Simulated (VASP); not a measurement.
Computed with PBEsol GGA, VASP's PBE PAW potentials (set 64) (plane waves; VASP 6.6.1).

VASP input:

**INCAR**
```
! general
SYSTEM             =HgTe
PREC               =Accurate
ENCUT              =500   ! plane-wave cut-off (eV)
LREAL              =.FALSE.
LASPH              =.TRUE.   ! aspherical one-centre terms

! electronic loop
EDIFF              =1E-6   ! SCF stop (eV)
NELM               =100
ALGO               =Normal
LMAXMIX            =6

! smearing
ISMEAR             =1
SIGMA              =0.1

! functional
GGA                =PS

! ions
IBRION             =2   ! conjugate gradients
NSW                =30
ISIF               =3   ! ions, shape and volume
EDIFFG             =-0.01

! output
LWAVE              =.FALSE.
LCHARG             =.FALSE.

! other
LATTICE_CONSTRAINTS=.FALSE. .FALSE. .TRUE.
```

POSCAR:
```
HgTe
1.0
  4.7024905899   0.0000000000   0.0000000000
  0.0000000000   4.7024905899   0.0000000000
  0.0000000000   0.0000000000   6.3979850810
Hg Te
2 2
Cartesian
  4.7024905899   4.7024905899   6.3979850810
  2.3512452950   2.3512452950   3.1989925405
  2.3512452950   0.0000000000   1.5994962702
  0.0000000000   2.3512452950   4.7984888107
```

KPOINTS:
```
Automatic
0
G
 7 7 5
```

POTCAR, in this order: Hg Te (PBE.64 set). Program: vasp_std.

Output of the run:

OSZICAR:
```
       N       E                     dE             d eps       ncg     rms          rms(c)
DAV:   1     0.229170385431E+03    0.22917E+03   -0.15483E+04  1320   0.137E+03
DAV:   2     0.372320589569E+01   -0.22545E+03   -0.21974E+03  1466   0.310E+02
DAV:   3    -0.899658373203E+01   -0.12720E+02   -0.12536E+02  1566   0.718E+01
DAV:   4    -0.919088020152E+01   -0.19430E+00   -0.19415E+00  1644   0.813E+00
DAV:   5    -0.919263836657E+01   -0.17582E-02   -0.17581E-02  1596   0.830E-01    0.101E+01
DAV:   6    -0.875308309584E+01    0.43956E+00   -0.12213E+00  1410   0.127E+01    0.789E+00
DAV:   7    -0.874310571708E+01    0.99774E-02   -0.38027E-01  1404   0.362E+00    0.293E+00
DAV:   8    -0.873723773411E+01    0.58680E-02   -0.45475E-02  1416   0.225E+00    0.826E-01
DAV:   9    -0.873710628935E+01    0.13144E-03   -0.43718E-03  1488   0.714E-01    0.257E-01
DAV:  10    -0.873702118633E+01    0.85103E-04   -0.45325E-04  1484   0.216E-01    0.535E-02
DAV:  11    -0.873703465669E+01   -0.13470E-04   -0.24265E-04  1422   0.133E-01    0.526E-02
DAV:  12    -0.873702909250E+01    0.55642E-05   -0.22359E-05  1422   0.453E-02    0.414E-02
DAV:  13    -0.873702623331E+01    0.28592E-05   -0.24080E-05  1470   0.372E-02    0.243E-02
DAV:  14    -0.873702650693E+01   -0.27362E-06   -0.30271E-06  1134   0.134E-02
   1 F= -.87370265E+01 E0= -.87370848E+01  d E =-.873703E+01
       N       E                     dE             d eps       ncg     rms          rms(c)
DAV:   1    -0.875317281191E+01   -0.16147E-01   -0.46227E-01  1380   0.588E+00    0.865E-01
DAV:   2    -0.874119143153E+01    0.11981E-01   -0.31679E-02  1428   0.212E+00    0.297E-01
DAV:   3    -0.873961133131E+01    0.15801E-02   -0.41016E-03  1428   0.489E-01    0.276E-01
DAV:   4    -0.873925739734E+01    0.35393E-03   -0.65363E-04  1440   0.212E-01    0.431E-02
DAV:   5    -0.873920553402E+01    0.51863E-04   -0.25234E-04  1470   0.163E-01    0.426E-02
DAV:   6    -0.873920811813E+01   -0.25841E-05   -0.21440E-05  1446   0.470E-02    0.280E-02
DAV:   7    -0.873920790271E+01    0.21541E-06   -0.12033E-05  1404   0.366E-02    0.802E-03
DAV:   8    -0.873920810183E+01   -0.19912E-06   -0.20792E-06   806   0.160E-02
   2 F= -.87392081E+01 E0= -.87392831E+01  d E =-.218159E-02
       N       E                     dE             d eps       ncg     rms          rms(c)
DAV:   1    -0.875557926237E+01   -0.16371E-01   -0.51545E-01  1380   0.622E+00    0.913E-01
DAV:   2    -0.874219359851E+01    0.13386E-01   -0.35431E-02  1428   0.225E+00    0.315E-01
DAV:   3    -0.874043342400E+01    0.17602E-02   -0.45950E-03  1434   0.518E-01    0.292E-01
DAV:   4    -0.874003956601E+01    0.39386E-03   -0.73189E-04  1416   0.226E-01    0.457E-02
DAV:   5    -0.873998110410E+01    0.58462E-04   -0.28400E-04  1506   0.174E-01    0.452E-02
DAV:   6    -0.873998400645E+01   -0.29024E-05   -0.24071E-05  1410   0.499E-02    0.297E-02
DAV:   7    -0.873998378923E+01    0.21722E-06   -0.13579E-05  1410   0.390E-02    0.866E-03
DAV:   8    -0.873998401142E+01   -0.22219E-06   -0.23814E-06   898   0.171E-02
   3 F= -.87399840E+01 E0= -.87400754E+01  d E =-.295750E-02
```

OUTCAR:
```
------------------------ aborting loop because EDIFF is reached ----------------------------------------
  FORCE on cell =-STRESS in cart. coord.  units (eV):
  Direction    XX          YY          ZZ          XY          YZ          ZX
  --------------------------------------------------------------------------------------
  Total       -0.6222535     -0.6222535      0.0015031      0.0000000      0.0000000     -0.0000000
  in kB       -7.1327682     -7.1327682      0.0172299      0.0000000      0.0000000     -0.0000000
  external PRESSURE =      -4.7494355 kB  Pullay stress =       0.0000000 kB
  volume of cell :      139.77
      direct lattice vectors                 reciprocal lattice vectors
     4.702490590  0.000000000  0.000000000     0.212653270  0.000000000  0.000000000
     0.000000000  4.702490590  0.000000000     0.000000000  0.212653270  0.000000000
     0.000000000  0.000000000  6.320682389     0.000000000  0.000000000  0.158210766
 POSITION                                       TOTAL-FORCE (eV/Angst)
 -----------------------------------------------------------------------------------
      0.00000      0.00000      0.00000        -0.000000      0.000000     -0.000000
      2.35125      2.35125      3.16034        -0.000000      0.000000      0.000000
      2.35125      0.00000      1.58017         0.000000     -0.000000     -0.000000
      0.00000      2.35125      4.74051         0.000000     -0.000000     -0.000000
 -----------------------------------------------------------------------------------
    total drift:                                0.000000      0.000000      0.000000
  FREE ENERGIE OF THE ION-ELECTRON SYSTEM (eV)
  ---------------------------------------------------
  free  energy   TOTEN  =        -8.7399840114 eV

  energy  without entropy=       -8.7402582034  energy(sigma->0) =       -8.74007541

 reached required accuracy - stopping structural energy minimisation
```
(Selected blocks of OUTCAR.)

CONTCAR:
```
HgTe
   1.00000000000000
     4.7024905899000000    0.0000000000000000    0.0000000000000000
     0.0000000000000000    4.7024905899000000    0.0000000000000000
     0.0000000000000000    0.0000000000000000    6.3206823887191934
  Hg              Te
     2     2
Direct
     0.0000000000000000    0.0000000000000000    0.0000000000000000
     0.5000000000000000    0.5000000000000000    0.5000000000000000
     0.5000000000000000    0.0000000000000000    0.2500000000000000
     0.0000000000000000    0.5000000000000000    0.7500000000000000
```

The compound is HgTe in the zinc blende structure. This cell is a film held at an in-plane strain of +2 % and +2 %. Symmetry was kept, so distortions that lower it aren't found.
